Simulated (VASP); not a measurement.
Level of theory: PBEsol GGA, VASP's PBE PAW potentials (set 64) (plane waves; VASP). For the alloy's cell: Run with 400 eV cut-off, 4×4×4 Γ-centred mesh, tetrahedra with Blöchl corrections, potentials Zn Te S.

```csv
end member,E (eV/atom),V (Å³/atom),gap (eV)
ZnS (zinc blende),-3.7936,19.20,2.09
ZnTe (zinc blende),-2.9576,27.88,1.24
```

An ordered cell with a fraction 0.75 of the second end member relaxes to

```
Zn4STe3
1.0
    5.88863     0.00000     0.00000
    0.00000     5.88863     0.00000
    0.00000     0.00000     5.88863
Zn Te S
4 3 1
Cartesian
  0.09756   5.79107   5.79107
  2.84676   3.04188   5.79107
  2.84676   5.79107   3.04188
  0.09756   3.04188   3.04188
  1.47216   1.47216   1.47216
  4.41648   4.41648   1.47216
  4.41648   1.47216   4.41648
  1.47216   4.41648   4.41648
```

Unless said otherwise, spin-orbit coupling is left out, though it shifts the bands of the heavy elements here.

Problem. Estimate the mixing energy, the deviation from a linear volume and the gap.

Solution. Its energy is -3.1230 eV/atom, so the mixing energy is 44 meV/atom. The volume of 25.52 Å³/atom lies -0.7 % from the linear mean. The gap is 1.02 eV against a linear mean of 1.46 eV, a bowing parameter of 2.3 eV for this ordering.
